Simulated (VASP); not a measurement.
# MgO (Fm-3m) in VASP: further runs

MgO is run at these levels: r2SCAN; tasks: single point, relaxation of cell and atoms.

Everything below comes from runs of VASP 6.6.1. Logs are shortened: lines on timing, memory, paths and dates and some standing lists are left out, and cuts for length are marked.

## Step 1: The cell of the first run

It takes space group Fm-3m (No. 225, cubic). Conventional cell: a = 4.208 Å, b = 4.208 Å, c = 4.208 Å, α = 90.00°, β = 90.00°, γ = 90.00°. Within 2.8 Å of Mg (site symmetry m-3m) lie 6 O at 2.10 Å. Within 2.8 Å of O (site symmetry m-3m) lie 6 Mg at 2.10 Å.

## Step 2: Single point, r2SCAN

Input file POSCAR:

```
MgO
1.0
    0.0000000000      2.1038123364      2.1038123364
    2.1038123364      0.0000000000      2.1038123364
    2.1038123364      2.1038123364      0.0000000000
Mg O
1 1
Direct
    0.0000000000      0.0000000000      0.0000000000
    0.5000000000      0.5000000000      0.5000000000
```

Input file INCAR.step1:

```
SYSTEM = MgO
PREC     = Accurate       ! precision mode
ENCUT    = 520            ! plane-wave cutoff, eV
ISMEAR   = 0              ! smearing method
SIGMA    = 0.01           ! smearing width, eV
LREAL    = .False.        ! projectors in reciprocal space
LASPH    = .True.         ! aspherical terms in the spheres
NELM     = 100            ! most SCF steps
NBANDS   = 11             ! bands
GGA      = PE             ! functional
ALGO     = Normal         ! electronic algorithm
EDIFF    = 1E-4           ! SCF threshold, eV
LWAVE    = .True.         ! write WAVECAR
LCHARG   = .False.        ! write CHGCAR
```

Input file INCAR.step2:

```
SYSTEM = MgO
PREC     = Accurate       ! precision mode
ENCUT    = 520            ! plane-wave cutoff, eV
EDIFF    = 1E-6           ! SCF threshold, eV
ISMEAR   = 0              ! smearing method
SIGMA    = 0.01           ! smearing width, eV
LREAL    = .False.        ! projectors in reciprocal space
LASPH    = .True.         ! aspherical terms in the spheres
NELM     = 100            ! most SCF steps
ALGO     = Normal         ! electronic algorithm
ISIF     = 2              ! what is computed and relaxed
LWAVE    = .False.        ! write WAVECAR
LCHARG   = .False.        ! write CHGCAR
METAGGA  = R2SCAN         ! meta-GGA
LMIXTAU  = .True.       
NBANDS   = 11             ! bands
ISTART   = 1
```

Input file KPOINTS:

```
Automatic mesh
0
Gamma
  8 8 8
  0 0 0
```

Potentials or basis: VASP PAW PBE potentials, release 64 (Mg, O).

Launch:

```bash
$ cat potpaw_PBE.64/Mg/POTCAR potpaw_PBE.64/O/POTCAR > POTCAR
$ cp INCAR.step1 INCAR
$ mpirun -np 1 vasp_std > vasp.out
$ cp INCAR.step2 INCAR
$ mpirun -np 1 vasp_std > vasp.out
```

OUTCAR:

```text
SYSTEM = MgO
   PREC = Accurate
   ENCUT = 520
   EDIFF = 1E-6
   ISMEAR = 0
   LREAL = .False.
   LASPH = .True.
   NELM = 100
   ISIF = 2
   METAGGA = R2SCAN
   ISTART = 1

 ion  position               nearest neighbor table
   1  0.000  0.000  0.000-   2 2.10   2 2.10   2 2.10   2 2.10   2 2.10   2 2.10
   2  0.500  0.500  0.500-   1 2.10   1 2.10   1 2.10   1 2.10   1 2.10   1 2.10

  LATTYP: Found a face centered cubic cell.
 ALAT       =     4.2076246728

  Lattice vectors:

 A1 = (   0.0000000000,   2.1038123364,   2.1038123364)
 A2 = (   2.1038123364,   0.0000000000,   2.1038123364)
 A3 = (   2.1038123364,   2.1038123364,   0.0000000000)

Analysis of symmetry for initial positions (statically):
=====================================================================
 Subroutine PRICEL returns:
 Original cell was already a primitive cell.

 Routine SETGRP: Setting up the symmetry group for a
 face centered cubic supercell.

 Subroutine GETGRP returns: Found 48 space group operations
[... 9 lines left out ...]

 Routine SETGRP: Setting up the symmetry group for a
 face centered cubic supercell.

 Subroutine GETGRP returns: Found 48 space group operations
[... 11 lines left out ...]
                                     Primitive cell

  volume of cell :      18.6231

  direct lattice vectors                    reciprocal lattice vectors
     0.000000000  2.103812336  2.103812336    -0.237663784  0.237663784  0.237663784
     2.103812336  0.000000000  2.103812336     0.237663784 -0.237663784  0.237663784
     2.103812336  2.103812336  0.000000000     0.237663784  0.237663784 -0.237663784

  length of vectors
     2.975239939  2.975239939  2.975239939     0.411645748  0.411645748  0.411645748

  position of ions in fractional coordinates (direct lattice)
     0.000000000  0.000000000  0.000000000
     0.500000000  0.500000000  0.500000000

  ion indices of the primitive-cell ions
   primitive index   ion index
                 1           1
                 2           2

----------------------------------------------------------------------------------------

 KPOINTS: Automatic mesh

Automatic generation of k-mesh.
 Grid dimensions read from file:
 generate k-points for:    8    8    8

 Generating k-lattice:

  Cartesian coordinates                     Fractional coordinates (reciprocal lattice)
    -0.029707973  0.029707973  0.029707973     0.125000000  0.000000000  0.000000000
     0.029707973 -0.029707973  0.029707973     0.000000000  0.125000000  0.000000000
     0.029707973  0.029707973 -0.029707973     0.000000000  0.000000000  0.125000000

  Length of vectors
[... 64 lines left out ...]
   TEBEG  =    0.0;   TEEND  =   0.0 temperature during run
   PSTRESS=    0.0 pullay stress
   NELECT =       8.0000    total number of electrons
   NUPDOWN=      -1.0000    fix difference up-down
   EMIN   =  10.00;   EMAX   =-10.00  energy-range for DOS
   EFERMI =   0.00;   METHOD = LEGACY
   ISMEAR =     0;   SIGMA  =   0.01  broadening in eV -4-tet -1-fermi 0-gaus
   EFERMI_NEDOS =   21; number of points for ismear=-14 and -15
   IALGO  =     38    algorithm
   IMIX   =      4    mixing-type and parameters
     AMIX     =   0.40;   BMIX     =  1.00
     AMIX_MAG =   1.60;   BMIX_MAG =  1.00
  volume/ion in A,a.u.               =       9.31        62.84
  Fermi-wavevector in a.u.,A,eV,Ry     =   1.235249  2.334282 20.760313  1.525840
  Thomas-Fermi vector in A             =   2.369906
   LORBIT       =      0    0 simple, 1 ext, 2 COOP (PROOUT), +10 PAW based schemes
   METAGGA = R2SCAN    functional components
   LHFCALC =     F    Hartree Fock is set to
   AEXX    =    0.0000 exact exchange contribution
   IVDW    =     0    specifies the selected vdW correction
   LEPSILON=     F    determine dielectric tensor
   LRPA    =     F    only Hartree local field effects (RPA)
 non-spin polarized calculation
 Gauss-broadening in eV      SIGMA  =   0.01
  energy-cutoff  :      520.00
  volume of cell :       18.62
 maximum number of plane-waves:       531
 NGX is ok and might be reduce to    24
   NGX = 11   NGY = 11   NGZ = 11

 number of electron       8.0000005 magnetization

 Free energy of the ion-electron system (eV)
  ---------------------------------------------------
  ext. energy  EPLUGINS =         0.00000000
  ---------------------------------------------------
  free energy    TOTEN  =       -16.16080896 eV

  energy without entropy =      -16.16080896  energy(sigma->0) =      -16.16080896

 E-fermi :   2.8595     XC(G=0): -11.6113

 val. band max:        2.7991147987   @ k =   0.0000   0.0000   0.0000
 cond. band min:       8.4351967869   @ k =   0.0000   0.0000   0.0000
 fundamental gap:      5.6360819882
 Fermi energy:         2.8595334563

 k-point     1 :       0.0000    0.0000    0.0000
  band No.  band energies     occupation
      1     -15.4177      2.00000
      2       2.7991      2.00000
      3       2.7991      2.00000
      4       2.7991      2.00000
      5       8.4352      0.00000
      6      19.6511      0.00000
      7      19.6511      0.00000
      8      19.6511      0.00000
      9      23.8057      0.00000
     10      25.5766      0.00000
     11      25.5766      0.00000
[... 309 lines left out ...]
 k-point    24 :      -0.3750    0.2500    0.1250
  band No.  band energies     occupation
      1     -14.0148      2.00000
      2      -1.2101      2.00000
      3       0.8505      2.00000
      4       1.7890      2.00000
      5      13.4469      0.00000
      6      16.1635      0.00000
      7      17.4776      0.00000
      8      20.9419      0.00000
      9      24.6077      0.00000
     10      26.3388      0.00000
     11      30.5665      0.00000

 [... further k-points ...]

------------------------ aborting loop because EDIFF is reached ----------------------------------------

  FORCE on cell =-STRESS in cart. coord.  units (eV):
  Direction    XX          YY          ZZ          XY          YZ          ZX
  --------------------------------------------------------------------------------------
  -------------------------------------------------------------------------------------
  Total       -0.1772261     -0.1772261     -0.1772261      0.0000000     -0.0000000      0.0000000
  in kB      -15.2471041    -15.2471041    -15.2471041      0.0000000     -0.0000000      0.0000000
  external PRESSURE =     -15.2471041 kB  Pullay stress =       0.0000000 kB

 VOLUME and BASIS-vectors are now :
 -----------------------------------------------------------------------------
  energy-cutoff  :      520.00
  volume of cell :       18.62
      direct lattice vectors                 reciprocal lattice vectors
     0.000000000  2.103812336  2.103812336    -0.237663784  0.237663784  0.237663784
     2.103812336  0.000000000  2.103812336     0.237663784 -0.237663784  0.237663784
     2.103812336  2.103812336  0.000000000     0.237663784  0.237663784 -0.237663784

 POSITION                                       TOTAL-FORCE (eV/Angst)
 -----------------------------------------------------------------------------------
      0.00000      0.00000      0.00000        -0.000000     -0.000000      0.000000
      2.10381      2.10381      2.10381         0.000000      0.000000     -0.000000
 -----------------------------------------------------------------------------------
    total drift:                               -0.000000     -0.000000      0.000000

  FREE ENERGIE OF THE ION-ELECTRON SYSTEM (eV)
  ---------------------------------------------------
  free  energy   TOTEN  =       -16.1608089627 eV

  energy  without entropy=      -16.1608089627  energy(sigma->0) =      -16.16080896
```

OUTCAR.step1:

```text
SYSTEM = MgO
   PREC = Accurate
   ENCUT = 520
   ISMEAR = 0
   LREAL = .False.
   LASPH = .True.
[... 558 lines left out ...]
      0.00000      0.00000      0.00000         0.000000      0.000000     -0.000000
      2.10381      2.10381      2.10381        -0.000000     -0.000000      0.000000
 -----------------------------------------------------------------------------------
    total drift:                               -0.000000     -0.000000      0.000000

  FREE ENERGIE OF THE ION-ELECTRON SYSTEM (eV)
  ---------------------------------------------------
  free  energy   TOTEN  =       -11.9039090844 eV

  energy  without entropy=      -11.9039090844  energy(sigma->0) =      -11.90390908
```

It took 11 s on 1 thread of Intel Xeon 6975P-C (Granite Rapids), shared host; peak memory 0.14 GiB.

Results:

* Free energy: -16.1608 eV
* Pressure: -1.5 GPa
* Band gap on the k mesh: 5.64 eV

Caveat: the PAW data sets were made with another functional, which shifts forces and pressure a little.

## Step 3: Relaxation of cell and atoms, r2SCAN

POSCAR is that of step 2.

Input file INCAR.step1:

```
SYSTEM = MgO
  PREC = Accurate
  ENCUT = 600
  ISMEAR = 0
  SIGMA = 0.01
  LREAL = .FALSE.
  LASPH = .TRUE.
  NELM = 100
  GGA = PE
  ALGO = Normal
  EDIFF = 1E-4
  LWAVE = .TRUE.
  LCHARG = .FALSE.
```

Input file INCAR.step2:

```
SYSTEM = MgO
  PREC = Accurate
  ENCUT = 600
  EDIFF = 1E-7
  ISMEAR = 0
  SIGMA = 0.01
  LREAL = .FALSE.
  LASPH = .TRUE.
  NELM = 100
  ALGO = Normal
  ISIF = 3
  LWAVE = .FALSE.
  LCHARG = .FALSE.
  METAGGA = R2SCAN
  LMIXTAU = .TRUE.
  IBRION = 2
  NSW = 80
  EDIFFG = -0.001
  ISTART = 1
```

Input file KPOINTS:

```
regular mesh
0
G
  8 8 8
  0 0 0
```

Potentials or basis: VASP PAW PBE potentials, release 64 (Mg, O).

Launch:

```bash
$ cat potpaw_PBE.64/Mg/POTCAR potpaw_PBE.64/O/POTCAR > POTCAR
$ cp INCAR.step1 INCAR
$ mpirun -np 1 vasp_std > vasp.out
$ cp INCAR.step2 INCAR
$ mpirun -np 1 vasp_std > vasp.out
```

It took 26 s on 1 thread of Intel Xeon 6975P-C (Granite Rapids), shared host; peak memory 0.15 GiB.

It converged, with:

```
Free energy                           : -16.1657 eV
Relaxed volume                        : 9.21 Å³/atom
Relaxed cell                          : a = 2.965 Å, b = 2.965 Å, c = 2.965 Å, α = 60.00°, β = 60.00°, γ = 60.00°
Space group after relaxing (to 0.1 Å) : Fm-3m (No. 225)
Energy gained by relaxing             : 0.5 meV/atom
Ionic steps                           : 3
Pressure after relaxing               : 0.0 GPa
Band gap on the k mesh                : 5.75 eV
```

The path:
```tsv
step	energy change (eV)	largest force (eV/Å)	pressure (GPa)	volume (Å³)
1	0.0000	0.0000	-1.75	18.62
2	-0.0009	0.0000	0.73	18.35
3	-0.0011	0.0000	0.01	18.43
```

Final structure:
```yaml
crystal:
  lattice:
    - [0.00000, 2.09645, 2.09645]
    - [2.09645, 0.00000, 2.09645]
    - [2.09645, 2.09645, 0.00000]
  atoms:
    - { symbol: Mg, position: [0.00000, 0.00000, 0.00000] }
    - { symbol: O, position: [0.50000, 0.50000, 0.50000] }
```

Levels at points of the mesh, in eV from the valence-band top:
| k point | band 1 | band 2 | band 3 | band 4 | band 5 | band 6 | band 7 | band 8 |
| --- | --- | --- | --- | --- | --- | --- | --- | --- |
| (0.00, 0.00, 0.00) | -18.27 | 0.00 | 0.00 | 0.00 | 5.75 | 16.92 | 16.92 | 16.92 |
| (0.50, 0.00, 0.00) | -16.99 | -4.67 | -0.69 | -0.69 | 8.89 | 13.97 | 17.57 | 17.57 |
| (0.50, 0.50, 0.00) | -16.73 | -4.16 | -1.39 | -1.39 | 10.05 | 11.22 | 14.44 | 20.59 |

Caveat: the PAW data sets were made with another functional, which shifts forces and pressure a little.
